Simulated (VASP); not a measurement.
# LaHg (Pm-3m) in VASP: a series of runs, part 2 of 4

VASP 6.6.1. The steps go on from the part before.

**3. Electric field gradients, PBEsol (19.25 Å³/atom)**

INCAR reads:

```
ALGO = Normal
EDIFF = 1E-8
ENCUT = 520
GGA = PS
ISIF = 2
ISMEAR = -1
LASPH = True
LCHARG = False
LEFG = True
LREAL = False
LWAVE = False
NBANDS = 18
NELM = 100
PREC = Accurate
SIGMA = 0.05
```

KPOINTS reads:

```
k-points
0
Gamma
  9 9 9
```

POSCAR reads:

```
LaHg
1.0
    3.3765445240      0.0000000000      0.0000000000
    0.0000000000      3.3765445240      0.0000000000
    0.0000000000      0.0000000000      3.3765445240
La Hg
1 1
Direct
    0.5000000000      0.5000000000      0.5000000000
    0.0000000000      0.0000000000      0.0000000000
```

Potentials or basis: VASP PAW PBE potentials, release 64 (La, Hg).

Run with:

```sh
$ cat potpaw_PBE.64/La/POTCAR potpaw_PBE.64/Hg/POTCAR > POTCAR
$ mpirun -np 1 vasp_std > vasp.out
```

OUTCAR:

```text
EDIFF = 1E-8
   ENCUT = 520
   GGA = PS
   ISIF = 2
   ISMEAR = -1
   LASPH = True
   LREAL = False
   NELM = 100
   PREC = Accurate

 ion  position               nearest neighbor table
   1  0.500  0.500  0.500-   2 2.92   2 2.92   2 2.92   2 2.92   2 2.92   2 2.92   2 2.92   2 2.92

   2  0.000  0.000  0.000-   1 2.92   1 2.92   1 2.92   1 2.92   1 2.92   1 2.92   1 2.92   1 2.92

  LATTYP: Found a simple cubic cell.
 ALAT       =     3.3765445240

  Lattice vectors:

 A1 = (   3.3765445240,   0.0000000000,   0.0000000000)
 A2 = (   0.0000000000,   3.3765445240,   0.0000000000)
 A3 = (   0.0000000000,   0.0000000000,   3.3765445240)

Analysis of symmetry for initial positions (statically):
=====================================================================
 Subroutine PRICEL returns:
 Original cell was already a primitive cell.

 Routine SETGRP: Setting up the symmetry group for a
 simple cubic supercell.

 Subroutine GETGRP returns: Found 48 space group operations
 (whereof 48 operations were pure point group operations)
 out of a pool of 48 trial point group operations.

The static configuration has the point symmetry O_h .

Analysis of symmetry for dynamics (positions and initial velocities):
=====================================================================
 Subroutine PRICEL returns:
 Original cell was already a primitive cell.

 Routine SETGRP: Setting up the symmetry group for a
 simple cubic supercell.

 Subroutine GETGRP returns: Found 48 space group operations
 (whereof 48 operations were pure point group operations)
 out of a pool of 48 trial point group operations.

The dynamic configuration has the point symmetry O_h .

 Subroutine INISYM returns: Found 48 space group operations
 (whereof 48 operations are pure point group operations),
 and found     1 'primitive' translations

----------------------------------------------------------------------------------------

                                     Primitive cell

  volume of cell :      38.4962

  direct lattice vectors                    reciprocal lattice vectors
     3.376544524  0.000000000  0.000000000     0.296160762  0.000000000  0.000000000
     0.000000000  3.376544524  0.000000000     0.000000000  0.296160762  0.000000000
     0.000000000  0.000000000  3.376544524     0.000000000  0.000000000  0.296160762

  length of vectors
     3.376544524  3.376544524  3.376544524     0.296160762  0.296160762  0.296160762

  position of ions in fractional coordinates (direct lattice)
     0.500000000  0.500000000  0.500000000
     0.000000000  0.000000000  0.000000000

  ion indices of the primitive-cell ions
   primitive index   ion index
                 1           1
                 2           2

----------------------------------------------------------------------------------------

 KPOINTS: k-points

Automatic generation of k-mesh.
 Grid dimensions read from file:
 generate k-points for:    9    9    9
[... 70 lines left out ...]
   ISIF   =      2    stress and relaxation
   ISYM   =      2    0-nonsym 1-usesym 2-fastsym
   POTIM  = 0.5000    time-step for ionic-motion
   TEBEG  =    0.0;   TEEND  =   0.0 temperature during run
   PSTRESS=    0.0 pullay stress
   NELECT =      23.0000    total number of electrons
   NUPDOWN=      -1.0000    fix difference up-down
   EMIN   =  10.00;   EMAX   =-10.00  energy-range for DOS
   EFERMI =   0.00;   METHOD = LEGACY
   ISMEAR =    -1;   SIGMA  =   0.05  broadening in eV -4-tet -1-fermi 0-gaus
   EFERMI_NEDOS =   21; number of points for ismear=-14 and -15
   IALGO  =     38    algorithm
   IMIX   =      4    mixing-type and parameters
     AMIX     =   0.40;   BMIX     =  1.00
     AMIX_MAG =   1.60;   BMIX_MAG =  1.00
  volume/ion in A,a.u.               =      19.25       129.89
  Fermi-wavevector in a.u.,A,eV,Ry     =   1.378833  2.605616 25.867126  1.901180
  Thomas-Fermi vector in A             =   2.503858
   LORBIT       =      0    0 simple, 1 ext, 2 COOP (PROOUT), +10 PAW based schemes
   GGA     = PS    functional components
   LHFCALC =     F    Hartree Fock is set to
   AEXX    =    0.0000 exact exchange contribution
   IVDW    =     0    specifies the selected vdW correction
   LEPSILON=     F    determine dielectric tensor
   LRPA    =     F    only Hartree local field effects (RPA)
 non-spin polarized calculation
  energy-cutoff  :      520.00
  volume of cell :       38.50
 maximum number of plane-waves:      1046
 NGX is ok and might be reduce to    28
   NGX = 13   NGY = 13   NGZ = 13

 number of electron      23.0000003 magnetization

 Free energy of the ion-electron system (eV)
  ---------------------------------------------------
  ext. energy  EPLUGINS =         0.00000000
  ---------------------------------------------------
  free energy    TOTEN  =        -4.90380521 eV

  energy without entropy =       -4.88819954  energy(sigma->0) =       -4.89600238

 E-fermi :  11.0171     XC(G=0): -12.4967

 val. band max:       10.9942123467   @ k =   0.4444   0.2222   0.1111
 cond. band min:      11.0769723917   @ k =   0.4444   0.4444   0.1111
 fundamental gap:      0.0827600449
 Fermi energy:        11.0170809065

 k-point     1 :       0.0000    0.0000    0.0000
  band No.  band energies     occupation
      1     -21.5704      2.00000
      2      -4.6117      2.00000
      3      -4.6117      2.00000
      4      -4.6117      2.00000
      5       1.4062      2.00000
      6       1.4062      2.00000
[... 481 lines left out ...]
      5       1.8312      2.00000
      6       2.0852      2.00000
[... 10 lines left out ...]
     17      14.1134      0.00000
     18      14.2093      0.00000

 [... further k-points ...]

------------------------ aborting loop because EDIFF is reached ----------------------------------------

  FORCE on cell =-STRESS in cart. coord.  units (eV):
  Direction    XX          YY          ZZ          XY          YZ          ZX
  --------------------------------------------------------------------------------------
  -------------------------------------------------------------------------------------
  Total       12.6453374     12.6453374     12.6453374      0.0000000      0.0000000      0.0000000
  in kB      526.2881148    526.2881148    526.2881148      0.0000000      0.0000000      0.0000000
  external PRESSURE =     526.2881148 kB  Pullay stress =       0.0000000 kB

 VOLUME and BASIS-vectors are now :
 -----------------------------------------------------------------------------
  energy-cutoff  :      520.00
  volume of cell :       38.50
      direct lattice vectors                 reciprocal lattice vectors
     3.376544524  0.000000000  0.000000000     0.296160762  0.000000000  0.000000000
     0.000000000  3.376544524  0.000000000     0.000000000  0.296160762  0.000000000
     0.000000000  0.000000000  3.376544524     0.000000000  0.000000000  0.296160762

 POSITION                                       TOTAL-FORCE (eV/Angst)
 -----------------------------------------------------------------------------------
      1.68827      1.68827      1.68827         0.000000      0.000000      0.000000
      0.00000      0.00000      0.00000         0.000000      0.000000      0.000000
 -----------------------------------------------------------------------------------
    total drift:                               -0.000000      0.000000      0.000000

  FREE ENERGIE OF THE ION-ELECTRON SYSTEM (eV)
  ---------------------------------------------------
  free  energy   TOTEN  =        -4.9038052103 eV

  energy  without entropy=       -4.8881995447  energy(sigma->0) =       -4.89600238

 Electric field gradients (V/A^2)
---------------------------------------------------------------------
 ion       V_xx      V_yy      V_zz      V_xy      V_xz      V_yz
---------------------------------------------------------------------
   1      -0.000    -0.000     0.000     0.000    -0.000    -0.000
   2      -0.000     0.000    -0.000    -0.000    -0.000     0.000
---------------------------------------------------------------------

 Electric field gradients after diagonalization (V/A^2)
 (convention: |V_zz| > |V_xx| > |V_yy|)
----------------------------------------------------------------------
 ion       V_xx      V_yy      V_zz     asymmetry (V_yy - V_xx)/ V_zz
----------------------------------------------------------------------
   1      -0.000    -0.000     0.000       0.205
   2      -0.000     0.000    -0.000      -0.114
----------------------------------------------------------------------

           NMR quadrupolar parameters

 Cq : quadrupolar parameter    Cq=e*Q*V_zz/h
 eta: asymmetry parameters     (V_yy - V_xx)/ V_zz
 Q  : nuclear electric quadrupole moment in mb (millibarn)
----------------------------------------------------------------------
 ion       Cq(MHz)       eta       Q (mb)
----------------------------------------------------------------------
   1       0.000       0.205       1.000
   2      -0.000      -0.114       1.000
----------------------------------------------------------------------
```

OSZICAR:

```text
N       E                     dE             d eps       ncg     rms          rms(c)
DAV:   1     0.187309749745E+03    0.18731E+03   -0.99042E+03  1396   0.205E+03
DAV:   2     0.186753074127E+02   -0.16863E+03   -0.15528E+03  1468   0.290E+02
DAV:   3    -0.473252390220E+01   -0.23408E+02   -0.21846E+02  1854   0.124E+02
DAV:   4    -0.603458190993E+01   -0.13021E+01   -0.12811E+01  2180   0.299E+01
DAV:   5    -0.608867544454E+01   -0.54094E-01   -0.53995E-01  1840   0.414E+00    0.970E+00
DAV:   6    -0.496541928623E+01    0.11233E+01   -0.61334E+00  2086   0.251E+01    0.688E+00
DAV:   7    -0.493257687745E+01    0.32842E-01   -0.26200E-01  1904   0.521E+00    0.382E+00
DAV:   8    -0.490430582882E+01    0.28271E-01   -0.27281E-02  2062   0.174E+00    0.155E-01
DAV:   9    -0.490385036197E+01    0.45547E-03   -0.29560E-03  2074   0.558E-01    0.761E-02
DAV:  10    -0.490381179770E+01    0.38564E-04   -0.51526E-04  2150   0.247E-01    0.229E-02
DAV:  11    -0.490380592605E+01    0.58717E-05   -0.34259E-05  1968   0.601E-02    0.140E-02
DAV:  12    -0.490380525994E+01    0.66611E-06   -0.78939E-06  2054   0.259E-02    0.366E-03
DAV:  13    -0.490380518577E+01    0.74164E-07   -0.41852E-07  2072   0.604E-03    0.222E-03
DAV:  14    -0.490380519122E+01   -0.54456E-08   -0.26229E-07  1938   0.498E-03    0.582E-04
DAV:  15    -0.490380523133E+01   -0.40112E-07   -0.25478E-08  1600   0.120E-03    0.286E-04
DAV:  16    -0.490380521429E+01    0.17045E-07   -0.26892E-09   834   0.504E-04    0.829E-05
DAV:  17    -0.490380521033E+01    0.39502E-08   -0.11166E-09   830   0.495E-04
   1 F= -.49038052E+01 E0= -.48960024E+01  d E =-.156057E-01
```

stdout:

```text
POSCAR found type information on POSCAR LaHg
 POSCAR found :  2 types and       2 ions
 scaLAPACK will be used
 -----------------------------------------------------------------------------
|                                                                             |
|                                                                             |
|     You enforced a specific xc type in the INCAR file but a different       |
|     I HOPE YOU KNOW WHAT YOU ARE DOING!                                     |
|                                                                             |
 -----------------------------------------------------------------------------

 LDA part: xc-table for (Slater+PW92), standard interpolation
 POSCAR, INCAR and KPOINTS ok, starting setup
 FFT: planning ... GRIDC
 FFT: planning ... GRID_SOFT
 FFT: planning ... GRID
 WAVECAR not read
 entering main loop
ion   1

ion   2
```

It took 58 s on 1 thread of Intel Xeon 8259CL, shared host; peak memory 0.18 GiB.

Results:

```
Free energy                             : -4.9038 eV
Pressure                                : 52.6 GPa
Band gap on the k mesh                  : zero (an odd number of electrons rules out a gap without spin polarisation)
Largest electric field gradient by atom : zero within the noise of the run
```

Caveat: the cell stands under pressure; the PAW data sets were made with another functional, which shifts forces and pressure a little; spin-orbit coupling is left out, which moves the levels of the heavy elements.

(Part 2 of 4 ends here.)
